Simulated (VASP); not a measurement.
# GdBi (CsCl type) (Pm-3m) in VASP: further runs

Runs on GdBi (CsCl type). Level: r2SCAN. Tasks: single point.

Everything below comes from runs of VASP 6.6.1. Logs are shortened: lines on timing, memory, paths and dates and some standing lists are left out, and cuts for length are marked.

### 1 The cell of the first run

The structure is cubic, space group Pm-3m (No. 221). Conventional cell: a = 3.761 Å, b = 3.761 Å, c = 3.761 Å, α = 90.00°, β = 90.00°, γ = 90.00°. Gd (site symmetry m-3m) has 8 Bi at 3.26 Å and 6 Gd at 3.76 Å within 4.3 Å. Within 4.3 Å of Bi (site symmetry m-3m) lie 8 Gd at 3.26 Å and 6 Bi at 3.76 Å.

### 2 Single point, r2SCAN, collinear spin, ferromagnetic start (26.61 Å³/atom)

File POSCAR:

```
GdBi
1.0
    3.7613467589      0.0000000000      0.0000000000
    0.0000000000      3.7613467589      0.0000000000
    0.0000000000      0.0000000000      3.7613467589
Gd Bi
1 1
Direct
    0.0000000000      0.0000000000      0.0000000000
    0.5000000000      0.5000000000      0.5000000000
```

File INCAR.step1:

```
SYSTEM = GdBi
PREC = Accurate ; ENCUT = 520
ISMEAR = -1 ; SIGMA = 0.08
LREAL = .FALSE. ; LASPH = .TRUE.
NELM = 150 ; ISPIN = 2
MAGMOM = 7 0 ; LMAXMIX = 6
NBANDS = 28 ; GGA = PE
ALGO = Normal ; EDIFF = 1E-4
LWAVE = .TRUE. ; LCHARG = .FALSE.
```

File INCAR.step2:

```
SYSTEM = GdBi
PREC = Accurate ; ENCUT = 520
EDIFF = 1E-6 ; ISMEAR = -1
SIGMA = 0.08 ; LREAL = .FALSE.
LASPH = .TRUE. ; NELM = 150
ALGO = Normal ; ISIF = 2
LWAVE = .FALSE. ; LCHARG = .FALSE.
ISPIN = 2 ; MAGMOM = 7 0
LORBIT = 11 ; LMAXMIX = 6
METAGGA = R2SCAN ; LMIXTAU = .TRUE.
NBANDS = 28 ; ISTART = 1
```

File KPOINTS:

```
regular mesh
0
G
  11 11 11
  0 0 0
```

Potentials or basis: VASP PAW PBE potentials, release 64 (Gd, Bi_d).

On the command line:

```sh
$ cat potpaw_PBE.64/Gd/POTCAR potpaw_PBE.64/Bi_d/POTCAR > POTCAR
$ cp INCAR.step1 INCAR
$ mpirun -np 1 vasp_std > vasp.out
$ cp INCAR.step2 INCAR
$ mpirun -np 1 vasp_std > vasp.out
```

OUTCAR:

```text
SYSTEM = GdBi
   PREC = Accurate
   ENCUT = 520
   EDIFF = 1E-6
   ISMEAR = -1
   LREAL = .FALSE.
   LASPH = .TRUE.
   NELM = 150
   ISIF = 2
   ISPIN = 2
   LORBIT = 11
   METAGGA = R2SCAN
   ISTART = 1

 ion  position               nearest neighbor table
   1  0.000  0.000  0.000-   2 3.26   2 3.26   2 3.26   2 3.26   2 3.26   2 3.26   2 3.26   2 3.26

   2  0.500  0.500  0.500-   1 3.26   1 3.26   1 3.26   1 3.26   1 3.26   1 3.26   1 3.26   1 3.26

  LATTYP: Found a simple cubic cell.
 ALAT       =     3.7613467589

  Lattice vectors:

 A1 = (   3.7613467589,   0.0000000000,   0.0000000000)
 A2 = (   0.0000000000,   3.7613467589,   0.0000000000)
 A3 = (   0.0000000000,   0.0000000000,   3.7613467589)

Analysis of symmetry for initial positions (statically):
=====================================================================
 Subroutine PRICEL returns:
 Original cell was already a primitive cell.

 Routine SETGRP: Setting up the symmetry group for a
 simple cubic supercell.

 Subroutine GETGRP returns: Found 48 space group operations
 (whereof 48 operations were pure point group operations)
 out of a pool of 48 trial point group operations.

The static configuration has the point symmetry O_h .

Analysis of symmetry for dynamics (positions and initial velocities):
=====================================================================
 Subroutine PRICEL returns:
 Original cell was already a primitive cell.

 Routine SETGRP: Setting up the symmetry group for a
 simple cubic supercell.

 Subroutine GETGRP returns: Found 48 space group operations
 (whereof 48 operations were pure point group operations)
 out of a pool of 48 trial point group operations.

The dynamic configuration has the point symmetry O_h .

Analysis of structural, dynamic, and magnetic symmetry:
=====================================================================
 Subroutine PRICEL returns:
 Original cell was already a primitive cell.

 Routine SETGRP: Setting up the symmetry group for a
 simple cubic supercell.

 Subroutine GETGRP returns: Found 48 space group operations
 (whereof 48 operations were pure point group operations)
 out of a pool of 48 trial point group operations.

The overall configuration has the point symmetry O_h .

 Subroutine INISYM returns: Found 48 space group operations
 (whereof 48 operations are pure point group operations),
 and found     1 'primitive' translations

----------------------------------------------------------------------------------------

                                     Primitive cell

  volume of cell :      53.2145

  direct lattice vectors                    reciprocal lattice vectors
     3.761346759  0.000000000  0.000000000     0.265862220  0.000000000  0.000000000
     0.000000000  3.761346759  0.000000000     0.000000000  0.265862220  0.000000000
     0.000000000  0.000000000  3.761346759     0.000000000  0.000000000  0.265862220

  length of vectors
     3.761346759  3.761346759  3.761346759     0.265862220  0.265862220  0.265862220

  position of ions in fractional coordinates (direct lattice)
     0.000000000  0.000000000  0.000000000
     0.500000000  0.500000000  0.500000000

  ion indices of the primitive-cell ions
   primitive index   ion index
                 1           1
                 2           2

----------------------------------------------------------------------------------------

 KPOINTS: regular mesh

Automatic generation of k-mesh.
 Grid dimensions read from file:
 generate k-points for:   11   11   11

 Generating k-lattice:

  Cartesian coordinates                     Fractional coordinates (reciprocal lattice)
     0.024169293  0.000000000  0.000000000     0.090909091  0.000000000  0.000000000
     0.000000000  0.024169293  0.000000000     0.000000000  0.090909091  0.000000000
     0.000000000  0.000000000  0.024169293     0.000000000  0.000000000  0.090909091

  Length of vectors
     0.024169293  0.024169293  0.024169293

  Shift w.r.t. Gamma in fractional coordinates (k-lattice)
     0.000000000  0.000000000  0.000000000

 Subroutine IBZKPT returns following result:
 ===========================================

 Found     56 irreducible k-points:

 Following reciprocal coordinates:
            Coordinates               Weight
  0.000000  0.000000  0.000000      1.000000
  0.090909  0.000000  0.000000      6.000000
  0.181818  0.000000  0.000000      6.000000
  0.272727  0.000000  0.000000      6.000000
  0.363636  0.000000  0.000000      6.000000
  0.454545  0.000000  0.000000      6.000000
[... 16 lines left out ...]
  0.181818  0.090909  0.090909     24.000000
  0.272727  0.090909  0.090909     24.000000
 [... further k-points ...]
   k-points           NKPTS =     56   k-points in BZ     NKDIM =     56   number of bands    NBANDS=     28
   number of dos      NEDOS =    301   number of ions     NIONS =      2
   total plane-waves  NPLWV =  21952
   dimension x,y,z NGX =    28 NGY =   28 NGZ =   28
   dimension x,y,z NGXF=    56 NGYF=   56 NGZF=   56
   ions per type =               1   1
   NGX,Y,Z   is equivalent  to a cutoff of  12.38, 12.38, 12.38 a.u.
   NGXF,Y,Z  is equivalent  to a cutoff of  24.75, 24.75, 24.75 a.u.
 SYSTEM =  GdBi
   PREC   = accura    normal or accurate (medium, high low for compatibility)
   ISTART =      1    job   : 0-new  1-cont  2-samecut
   ICHARG =      0    charge: 1-file 2-atom 10-const
   ISPIN  =      2    spin polarized calculation?
   LNONCOLLINEAR =      F non collinear calculations
   LSORBIT =      F    spin-orbit coupling
   LASPH  =      T    aspherical Exc in radial PAW
   ENCUT  =  520.0 eV  38.22 Ry    6.18 a.u.   6.99  6.99  6.99*2*pi/ulx,y,z
   NELM   =    150;   NELMIN=  2; NELMDL=  0     # of ELM steps
   EDIFF  = 0.1E-05   stopping-criterion for ELM
   LREAL  =      F    real-space projection
   EDIFFG = 0.1E-04   stopping-criterion for IOM
   NSW    =      0    number of steps for IOM
   IBRION =     -1    ionic relax: 0-MD 1-quasi-New 2-CG
   NFREE  =      0    steps in history (QN), initial steepest desc. (CG)
   ISIF   =      2    stress and relaxation
   ISYM   =      2    0-nonsym 1-usesym 2-fastsym
   POTIM  = 0.5000    time-step for ionic-motion
   TEBEG  =    0.0;   TEEND  =   0.0 temperature during run
   PSTRESS=    0.0 pullay stress
   NELECT =      33.0000    total number of electrons
   NUPDOWN=      -1.0000    fix difference up-down
   EMIN   =  10.00;   EMAX   =-10.00  energy-range for DOS
   EFERMI =   0.00;   METHOD = LEGACY
   ISMEAR =    -1;   SIGMA  =   0.08  broadening in eV -4-tet -1-fermi 0-gaus
   EFERMI_NEDOS =   21; number of points for ismear=-14 and -15
   IALGO  =     38    algorithm
   IMIX   =      4    mixing-type and parameters
     AMIX     =   0.40;   BMIX     =  1.00
     AMIX_MAG =   1.60;   BMIX_MAG =  1.00
  volume/ion in A,a.u.               =      26.61       179.55
  Fermi-wavevector in a.u.,A,eV,Ry     =   1.396056  2.638163 26.517370  1.948972
  Thomas-Fermi vector in A             =   2.519447
   LORBIT       =     11    0 simple, 1 ext, 2 COOP (PROOUT), +10 PAW based schemes
   METAGGA = R2SCAN    functional components
   LHFCALC =     F    Hartree Fock is set to
   AEXX    =    0.0000 exact exchange contribution
   IVDW    =     0    specifies the selected vdW correction
   LEPSILON=     F    determine dielectric tensor
   LRPA    =     F    only Hartree local field effects (RPA)
 spin polarized calculation
  energy-cutoff  :      520.00
  volume of cell :       53.21
 maximum number of plane-waves:      1447
 NGX is ok and might be reduce to    28
   NGX = 13   NGY = 13   NGZ = 13

 number of electron      32.9999988 magnetization       7.5001695

 Free energy of the ion-electron system (eV)
  ---------------------------------------------------
  ext. energy  EPLUGINS =         0.00000000
  ---------------------------------------------------
  free energy    TOTEN  =      -100.99994595 eV

  energy without entropy =     -100.96353728  energy(sigma->0) =     -100.98174161

 E-fermi :   6.9118     XC(G=0): -11.7851

 val. band max:        6.8686089733   @ k =   0.3636   0.1818   0.0000
 cond. band min:       6.9194383951   @ k =   0.4545   0.2727   0.0909
 fundamental gap:      0.0508294218
 Fermi energy:         6.9118270448

 spin component 1

 k-point     1 :       0.0000    0.0000    0.0000
  band No.  band energies     occupation
      1     -40.2590      1.00000
      2     -16.8944      1.00000
      3     -16.8944      1.00000
      4     -16.8944      1.00000
      5     -15.9545      1.00000
      6     -15.9545      1.00000
[... 20 lines left out ...]
     27      17.1542      0.00000
     28      17.1542      0.00000

 k-point     2 :       0.0909    0.0000    0.0000
  band No.  band energies     occupation
      1     -40.2580      1.00000
      2     -16.9222      1.00000
      3     -16.8989      1.00000
      4     -16.8989      1.00000
      5     -15.9541      1.00000
      6     -15.9457      1.00000
[... 20 lines left out ...]
     27      16.3267      0.00000
     28      17.3746      0.00000

 k-point     3 :       0.1818    0.0000    0.0000
  band No.  band energies     occupation
      1     -40.2550      1.00000
      2     -16.9954      1.00000
      3     -16.9108      1.00000
      4     -16.9108      1.00000
      5     -15.9530      1.00000
      6     -15.9224      1.00000
[... 616 lines left out ...]
      3     -16.9334      1.00000
      4     -16.9324      1.00000
      5     -15.9417      1.00000
      6     -15.9214      1.00000
[... 20 lines left out ...]
     27      15.5563      0.00000
     28      17.1646      0.00000

 k-point    24 :       0.2727    0.0909    0.0909
  band No.  band energies     occupation
      1     -40.2491      1.00000
      2     -17.0851      1.00000
      3     -16.9486      1.00000
      4     -16.9364      1.00000
      5     -15.9409      1.00000
      6     -15.9142      1.00000
[... 20 lines left out ...]
     27      14.6889      0.00000
     28      16.6230      0.00000

 [... further k-points ...]

 spin component 2

 k-point     1 :       0.0000    0.0000    0.0000
  band No.  band energies     occupation
      1     -36.3851      1.00000
      2     -15.9735      1.00000
      3     -15.9735      1.00000
      4     -15.9176      1.00000
      5     -15.9176      1.00000
      6     -15.9176      1.00000
[... 20 lines left out ...]
     27      17.6696      0.00000
     28      17.6696      0.00000

 k-point     2 :       0.0909    0.0000    0.0000
  band No.  band energies     occupation
      1     -36.3837      1.00000
      2     -15.9731      1.00000
      3     -15.9675      1.00000
      4     -15.9243      1.00000
      5     -15.9243      1.00000
      6     -15.9174      1.00000
[... 20 lines left out ...]
     27      16.8589      0.00000
     28      17.8738      0.00000

 k-point     3 :       0.1818    0.0000    0.0000
  band No.  band energies     occupation
      1     -36.3800      1.00000
      2     -15.9721      1.00000
      3     -15.9517      1.00000
      4     -15.9418      1.00000
      5     -15.9418      1.00000
      6     -15.9167      1.00000
[... 616 lines left out ...]
      3     -15.9491      1.00000
      4     -15.9447      1.00000
      5     -15.9440      1.00000
      6     -15.9246      1.00000
[... 20 lines left out ...]
     27      16.0661      0.00000
     28      17.6745      0.00000

 k-point    24 :       0.2727    0.0909    0.0909
  band No.  band energies     occupation
      1     -36.3725      1.00000
      2     -15.9711      1.00000
      3     -15.9608      1.00000
      4     -15.9582      1.00000
      5     -15.9283      1.00000
      6     -15.9207      1.00000
[... 20 lines left out ...]
     27      15.6292      0.00000
     28      17.4548      0.00000

 [... further k-points ...]

------------------------ aborting loop because EDIFF is reached ----------------------------------------

  FORCE on cell =-STRESS in cart. coord.  units (eV):
  Direction    XX          YY          ZZ          XY          YZ          ZX
  --------------------------------------------------------------------------------------
  -------------------------------------------------------------------------------------
  Total        2.5611465      2.5611465      2.5611465     -0.0000000     -0.0000000      0.0000000
  in kB       77.1107428     77.1107428     77.1107428     -0.0000000     -0.0000000      0.0000000
  external PRESSURE =      77.1107428 kB  Pullay stress =       0.0000000 kB

 VOLUME and BASIS-vectors are now :
 -----------------------------------------------------------------------------
  energy-cutoff  :      520.00
  volume of cell :       53.21
      direct lattice vectors                 reciprocal lattice vectors
     3.761346759  0.000000000  0.000000000     0.265862220  0.000000000  0.000000000
     0.000000000  3.761346759  0.000000000     0.000000000  0.265862220  0.000000000
     0.000000000  0.000000000  3.761346759     0.000000000  0.000000000  0.265862220

 POSITION                                       TOTAL-FORCE (eV/Angst)
 -----------------------------------------------------------------------------------
      0.00000      0.00000      0.00000         0.000000      0.000000      0.000000
      1.88067      1.88067      1.88067         0.000000      0.000000      0.000000
 -----------------------------------------------------------------------------------
    total drift:                                0.000000      0.000000      0.000000

  FREE ENERGIE OF THE ION-ELECTRON SYSTEM (eV)
  ---------------------------------------------------
  free  energy   TOTEN  =      -100.9999459495 eV

  energy  without entropy=     -100.9635372774  energy(sigma->0) =     -100.98174161

 total charge

# of ion       s       p       d       f       tot
--------------------------------------------------
    1        2.038   5.623   0.612   6.973  15.246
    2        1.417   1.729   9.889   0.000  13.036
--------------------------------------------------
tot          3.455   7.353  10.501   6.973  28.282

 magnetization (x)

# of ion       s       p       d       f       tot
--------------------------------------------------
    1       -0.000  -0.129   0.252   6.850   6.972
    2       -0.002  -0.098   0.012   0.000  -0.089
--------------------------------------------------
tot         -0.002  -0.228   0.264   6.850   6.884
```

It took 4.8 min on 1 thread of Intel Xeon 6975P-C (Granite Rapids), shared host; peak memory 0.29 GiB.

Results:

| Property | Result |
| --- | --- |
| Free energy | -100.9999 eV |
| Pressure | 7.7 GPa |
| Net moment | 7.50 μB per cell |
| Site moments | Gd +6.97; Bi -0.09 μB |
| Valence electrons inside the program's atomic spheres | Gd 15.25; Bi 13.04 |

Caveat: the cell stands under pressure; the PAW data sets were made with another functional, which shifts forces and pressure a little; spin-orbit coupling is left out, which moves the levels of the heavy elements; semilocal functionals describe open f shells poorly, which spoils levels, moments and volumes. The state reached can hang on the start; a lower one may exist.

### 3 Single point, r2SCAN, collinear spin, ferromagnetic start

This run uses another cell than the first one, of 29.56 Å³/atom.

File POSCAR:

```
GdBi
1.0
    3.8957929718      0.0000000000      0.0000000000
    0.0000000000      3.8957929718      0.0000000000
    0.0000000000      0.0000000000      3.8957929718
Gd Bi
1 1
Direct
    0.0000000000      0.0000000000      0.0000000000
    0.5000000000      0.5000000000      0.5000000000
```

File INCAR.step1:

```
SYSTEM = GdBi
ALGO = Normal
EDIFF = 1E-4
ENCUT = 520
GGA = PE
ISMEAR = -1
ISPIN = 2
LASPH = .TRUE.
LCHARG = .FALSE.
LMAXMIX = 6
LREAL = .FALSE.
LWAVE = .TRUE.
MAGMOM = 7 0
NBANDS = 28
NELM = 150
PREC = Accurate
SIGMA = 0.08
```

File INCAR.step2:

```
SYSTEM = GdBi
ALGO = Normal
EDIFF = 1E-6
ENCUT = 520
ISIF = 2
ISMEAR = -1
ISPIN = 2
ISTART = 1
LASPH = .TRUE.
LCHARG = .FALSE.
LMAXMIX = 6
LMIXTAU = .TRUE.
LORBIT = 11
LREAL = .FALSE.
LWAVE = .FALSE.
MAGMOM = 7 0
METAGGA = R2SCAN
NBANDS = 28
NELM = 150
PREC = Accurate
SIGMA = 0.08
```

File KPOINTS:

```
k-points
0
G
  11 11 11
  0 0 0
```

Potentials or basis: VASP PAW PBE potentials, release 64 (Gd, Bi_d).

On the command line:

```sh
$ cat potpaw_PBE.64/Gd/POTCAR potpaw_PBE.64/Bi_d/POTCAR > POTCAR
$ cp INCAR.step1 INCAR
$ mpirun -np 1 vasp_std > vasp.out
$ cp INCAR.step2 INCAR
$ mpirun -np 1 vasp_std > vasp.out
```

It took 6.9 min on 1 thread of Intel Xeon 6975P-C (Granite Rapids), shared host; peak memory 0.31 GiB.

Results (log left out):

* Free energy: -101.1340 eV
* Pressure: 0.1 GPa
* Net moment: 7.42 μB per cell
* Site moments: Gd +6.95; Bi -0.10 μB
* Valence electrons inside the program's atomic spheres: Gd 15.18; Bi 12.96

Levels at points of the mesh, in eV from the Fermi level:
Spin up:
```csv
k point,band 18,band 19,band 20,band 21,band 22,band 23
"(0.00, 0.00, 0.00)",-0.93,-0.93,0.68,0.68,0.68,1.97
```
Spin down:
| k point | band 10 | band 11 | band 12 | band 13 | band 14 | band 15 | band 16 | band 17 |
| --- | --- | --- | --- | --- | --- | --- | --- | --- |
| (0.00, 0.00, 0.00) | -12.19 | 0.20 | 0.20 | 0.20 | 0.49 | 0.49 | 1.25 | 1.27 |

Caveat: the PAW data sets were made with another functional, which shifts forces and pressure a little; spin-orbit coupling is left out, which moves the levels of the heavy elements; semilocal functionals describe open f shells poorly, which spoils levels, moments and volumes. The state reached can hang on the start; a lower one may exist.
